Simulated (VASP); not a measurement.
These are PBEsol GGA, VASP's PBE PAW potentials (set 64) (plane waves; VASP) values and carry that method's errors.

VASP input:

POSCAR:
```
HgSe
1.0
  0.0000000000   3.1945632099   3.1945632099
  3.1945632099   0.0000000000   3.1945632099
  3.1945632099   3.1945632099   0.0000000000
Hg Se
1 1
Cartesian
  0.0000000000   0.0000000000   0.0000000000
  1.5972816050   1.5972816050   1.5972816050
```

**INCAR**
```
GGA  =  PS
LWAVE  =  .FALSE.
LREAL  =  .FALSE.   # projection in real space or not
ISMEAR  =  1   # Methfessel-Paxton
LASPH  =  .TRUE.   # aspherical one-centre terms
LCHARG  =  .FALSE.
EDIFF  =  1E-7   # SCF stop (eV)
SYSTEM  =  HgSe
ISIF  =  2
SIGMA  =  0.1
ALGO  =  Normal   # blocked Davidson
NELM  =  100
ENCUT  =  480
PREC  =  Accurate
LMAXMIX  =  6   # l cut-off of mixed one-centre charges
```

File KPOINTS:
```
kpoints
0
Gamma
  10 10 10
```

POTCAR, in this order: Hg Se (PBE.64 set). Program: vasp_std.

The run wrote:

OSZICAR:
```
       N       E                     dE             d eps       ncg     rms          rms(c)
DAV:   1     0.104917120487E+03    0.10492E+03   -0.80620E+03  1246   0.113E+03
DAV:   2    -0.125494945469E+00   -0.10504E+03   -0.99889E+02  1372   0.266E+02
DAV:   3    -0.497515182260E+01   -0.48497E+01   -0.48217E+01  1452   0.580E+01
DAV:   4    -0.500471141256E+01   -0.29560E-01   -0.29554E-01  1312   0.464E+00
DAV:   5    -0.500488565798E+01   -0.17425E-03   -0.17424E-03  1462   0.342E-01    0.577E+00
DAV:   6    -0.471045652378E+01    0.29443E+00   -0.64675E-01  1738   0.119E+01    0.478E+00
DAV:   7    -0.470128931114E+01    0.91672E-02   -0.10103E-01  1312   0.261E+00    0.237E+00
DAV:   8    -0.469885308918E+01    0.24362E-02   -0.11122E-02  1307   0.146E+00    0.163E-01
DAV:   9    -0.469862778435E+01    0.22530E-03   -0.17982E-03  1427   0.617E-01    0.488E-02
DAV:  10    -0.469862349121E+01    0.42931E-05   -0.15651E-04  1302   0.164E-01    0.306E-02
DAV:  11    -0.469863203693E+01   -0.85457E-05   -0.32541E-05  1322   0.637E-02    0.110E-02
DAV:  12    -0.469863166906E+01    0.36787E-06   -0.37208E-06  1337   0.206E-02    0.541E-03
DAV:  13    -0.469863182696E+01   -0.15790E-06   -0.56927E-07  1287   0.511E-03    0.221E-03
DAV:  14    -0.469863180878E+01    0.18179E-07   -0.16229E-08   866   0.111E-03
   1 F= -.46986318E+01 E0= -.46986926E+01  d E =0.182495E-03
```

OUTCAR:
```
------------------------ aborting loop because EDIFF is reached ----------------------------------------
  FORCE on cell =-STRESS in cart. coord.  units (eV):
  Direction    XX          YY          ZZ          XY          YZ          ZX
  --------------------------------------------------------------------------------------
  Total       -1.8209819     -1.8209819     -1.8209819      0.0000000     -0.0000000      0.0000000
  in kB      -44.7457463    -44.7457463    -44.7457463      0.0000000     -0.0000000      0.0000000
  external PRESSURE =     -44.7457463 kB  Pullay stress =       0.0000000 kB
  volume of cell :       65.20
      direct lattice vectors                 reciprocal lattice vectors
     0.000000000  3.194563210  3.194563210    -0.156515920  0.156515920  0.156515920
     3.194563210  0.000000000  3.194563210     0.156515920 -0.156515920  0.156515920
     3.194563210  3.194563210  0.000000000     0.156515920  0.156515920 -0.156515920
  FREE ENERGIE OF THE ION-ELECTRON SYSTEM (eV)
  ---------------------------------------------------
  free  energy   TOTEN  =        -4.6986318088 eV

  energy  without entropy=       -4.6988143039  energy(sigma->0) =       -4.69869264
```
(Selected blocks of OUTCAR.)

**OUTCAR**
```
 val. band max:        0.3094718533   @ k =   0.0000   0.0000   0.0000

 cond. band min:       0.6610656776   @ k =   0.1000   0.0000   0.0000


 Fermi energy:         0.3133673376

 k-point     1 :       0.0000    0.0000    0.0000
  band No.  band energies     occupation
      1     -12.2490      2.00000
      2      -6.0806      2.00000
      3      -6.0806      2.00000
      4      -6.0806      2.00000
      5      -5.5575      2.00000
      6      -5.5575      2.00000
      7      -0.8899      2.00000
      8       0.3095      1.06588
      9       0.3095      1.06588
     10       0.3095      1.06588
     11       5.8773      0.00000
     12       5.8773      0.00000
     13       5.8773      0.00000

 k-point     2 :       0.1000    0.0000    0.0000
  band No.  band energies     occupation
      1     -12.2184      2.00000
      2      -6.0662      2.00000
      3      -6.0662      2.00000
      4      -6.0615      2.00000
      5      -5.5586      2.00000
      6      -5.5586      2.00000
      7      -1.3658      2.00000
      8       0.2320      1.98674
      9       0.2320      1.98674
     10       0.6611     -0.00001
     11       5.5792      0.00000
     12       5.9949      0.00000
     13       5.9949      0.00000

 k-point     3 :       0.2000    0.0000    0.0000
  band No.  band energies     occupation
      1     -12.1369      2.00000
      2      -6.0301      2.00000
      3      -6.0301      2.00000
      4      -5.9878      2.00000
      5      -5.5580      2.00000
      6      -5.5580      2.00000
      7      -2.2213      2.00000
      8       0.0392      2.00074
      9       0.0392      2.00074
     10       1.0999     -0.00000
     11       5.4044      0.00000
     12       6.2558      0.00000
     13       6.2558      0.00000

 k-point     4 :       0.3000    0.0000    0.0000
  band No.  band energies     occupation
      1     -12.0336      2.00000
      2      -5.9906      2.00000
      3      -5.9906      2.00000
...
```

Unless said otherwise, spin-orbit coupling is left out, though it shifts the bands of the heavy elements here.

The compound is HgSe in the zinc blende structure. This cell was strained or had an atom moved on purpose.
